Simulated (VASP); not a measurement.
Computed with PBEsol GGA, VASP's PBE PAW potentials (set 64) (plane waves; VASP 6.6.1). For the alloy's cell: Numerical set-up: 400 eV cut-off, 8×8×2 Γ-centred mesh, tetrahedra with Blöchl corrections, potentials Zn Te S.

```
end member          E (eV/atom)  V (Å³/atom)  gap (eV)
------------------  -----------  -----------  --------
ZnS (zinc blende)       -3.7936        19.20      2.09
ZnTe (zinc blende)      -2.9576        27.88      1.24
```

An ordered cell with a fraction 0.50 of the second end member relaxes to

```cif
data_S2Te2Zn4
_chemical_formula_sum 'Zn4 Te2 S2'
_space_group_name_H-M_alt 'P 1'
_space_group_IT_number 1
_cell_length_a 4.04685
_cell_length_b 4.04685
_cell_length_c 16.17238
_cell_angle_alpha 59.969
_cell_angle_beta 59.969
_cell_angle_gamma 60.000
loop_
_space_group_symop_operation_xyz
  'x, y, z'
loop_
_atom_site_label
_atom_site_type_symbol
_atom_site_fract_x
_atom_site_fract_y
_atom_site_fract_z
_atom_site_occupancy
Zn1 Zn 0.03521 0.03521 0.97359 1
Zn2 Zn 0.00155 0.00155 0.24884 1
Zn3 Zn 0.96603 0.96603 0.52548 1
Zn4 Zn 0.99963 0.99963 0.75028 1
Te1 Te 0.26357 0.26357 0.05232 1
Te2 Te 0.23087 0.23087 0.32685 1
S1 S 0.23470 0.23470 0.57397 1
S2 S 0.26844 0.26844 0.79867 1
```

Unless said otherwise, spin-orbit coupling is left out, though it shifts the bands of the heavy elements here.

Question: Estimate the mixing energy, the deviation from a linear volume and the gap.

Answer: Its energy is -3.3007 eV/atom, so the mixing energy is 75 meV/atom. The volume of 23.40 Å³/atom lies -0.6 % from the linear mean. The gap is 0.28 eV against a linear mean of 1.67 eV, a bowing parameter of 5.6 eV for this ordering.
